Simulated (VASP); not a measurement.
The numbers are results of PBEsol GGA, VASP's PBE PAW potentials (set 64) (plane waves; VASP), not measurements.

A VASP calculation is set up with these files.

POSCAR:
```
MgO
1
    2.9769200000     0.0000000000     0.0000000000
    0.0000000000     2.9769200000     0.0000000000
    0.0000000000     0.0000000000     4.2059008149
Mg O
2 2
Direct
  1.0000000000   0.0000000000   1.0000000000
  0.5000000000   0.5000000000   0.5000000000
  1.0000000000   0.0000000000   0.5000000000
  0.5000000000   0.5000000000   1.0000000000
```

### INCAR
```
ALGO=Normal
EDIFF=1E-6
EDIFFG=-0.01
ENCUT=620
GGA=PS
IBRION=2
ISIF=3
ISMEAR=0
LASPH=.TRUE.
LATTICE_CONSTRAINTS=.FALSE. .FALSE. .TRUE.
LCHARG=.FALSE.
LREAL=.FALSE.
LWAVE=.FALSE.
NELM=100
NSW=30
PREC=Accurate
SIGMA=0.05
SYSTEM=MgO
```

### KPOINTS
```
Regular mesh
0
G
  7 7 5
0 0 0
```

POTCAR, in this order: Mg O (PBE.64 set). Program: vasp_std.

The run wrote:

OSZICAR:
```
       N       E                     dE             d eps       ncg     rms          rms(c)
DAV:   1     0.776556994640E+02    0.77656E+02   -0.92332E+03   736   0.140E+03
DAV:   2    -0.234149608491E+02   -0.10107E+03   -0.93302E+02   944   0.258E+02
DAV:   3    -0.277792354454E+02   -0.43643E+01   -0.43474E+01   916   0.581E+01
DAV:   4    -0.278008324141E+02   -0.21597E-01   -0.21590E-01   796   0.474E+00
DAV:   5    -0.278009371902E+02   -0.10478E-03   -0.10477E-03   848   0.330E-01    0.942E+00
DAV:   6    -0.251004575833E+02    0.27005E+01   -0.95663E+00   792   0.276E+01    0.309E+00
DAV:   7    -0.250595092864E+02    0.40948E-01   -0.14757E-01   740   0.410E+00    0.188E+00
DAV:   8    -0.250336899122E+02    0.25819E-01   -0.52869E-02   784   0.336E+00    0.348E-01
DAV:   9    -0.250321661560E+02    0.15238E-02   -0.58421E-03   868   0.774E-01    0.778E-02
DAV:  10    -0.250322487170E+02   -0.82561E-04   -0.17256E-04   764   0.149E-01    0.123E-02
DAV:  11    -0.250322488638E+02   -0.14681E-06   -0.38851E-06   900   0.220E-02
   1 F= -.25032249E+02 E0= -.25032249E+02  d E =-.250322E+02
```

OUTCAR:
```
------------------------ aborting loop because EDIFF is reached ----------------------------------------
  FORCE on cell =-STRESS in cart. coord.  units (eV):
  Direction    XX          YY          ZZ          XY          YZ          ZX
  --------------------------------------------------------------------------------------
  Total       -0.0591291     -0.0591291     -0.0125513      0.0000000     -0.0000000      0.0000000
  in kB       -2.5416679     -2.5416679     -0.5395188      0.0000000     -0.0000000      0.0000000
  external PRESSURE =      -1.8742848 kB  Pullay stress =       0.0000000 kB
  volume of cell :       37.27
      direct lattice vectors                 reciprocal lattice vectors
     2.976920000  0.000000000  0.000000000     0.335917660  0.000000000  0.000000000
     0.000000000  2.976920000  0.000000000     0.000000000  0.335917660  0.000000000
     0.000000000  0.000000000  4.205900815     0.000000000  0.000000000  0.237761194
  FREE ENERGIE OF THE ION-ELECTRON SYSTEM (eV)
  ---------------------------------------------------
  free  energy   TOTEN  =       -25.0322488638 eV

  energy  without entropy=      -25.0322488638  energy(sigma->0) =      -25.03224886

 reached required accuracy - stopping structural energy minimisation
```
(Selected blocks of OUTCAR.)

The compound is MgO in the rock salt structure. This cell is periodic bulk without surfaces and stands for a (001) film: the in-plane axes are held at the values for a cubic lattice constant of 4.21 Å, and only c may relax. The in-plane strain is 0 % against that lattice constant, not against the PBEsol minimum, so some in-plane stress remains.
